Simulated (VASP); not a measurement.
OSZICAR of a VASP run on Mg₅₄Si₂₇:

### OSZICAR
```
       N       E                     dE             d eps       ncg     rms          rms(c)
DAV:   1    -0.226925621779E+03   -0.22693E+03   -0.29662E-05   354   0.686E-03    0.490E-03
RMM:   2    -0.226925619420E+03    0.23591E-05   -0.30065E-06   179   0.243E-03    0.257E-03
RMM:   3    -0.226925618553E+03    0.86688E-06   -0.21371E-06   171   0.193E-03    0.514E-04
RMM:   4    -0.226925618783E+03   -0.23026E-06   -0.17055E-07   158   0.773E-04
   1 F= -.22692562E+03 E0= -.22692562E+03  d E =-.498856E-14
```

### Question
Which electronic solver shows in the log?

### Answer
It is blocked Davidson (ALGO = Normal, or the opening steps of other solvers) and then RMM-DIIS (ALGO = Fast or VeryFast). The INCAR had ALGO = Fast.

### Question
Can the final energy be trusted as converged?

### Answer
The run converged. It stopped with EDIFF = 1E-6, NELM = 100 (PBE GGA, plane waves, VASP's PBE PAW potentials (set 64)). The supercell is sampled at Γ alone, which is coarse: total energies, pressure and levels can be off, energies of defects by several tenths of an eV.

The cell is a defect-free supercell of antifluorite Mg₂Si (Fm-3m), the compound's ordinary phase.
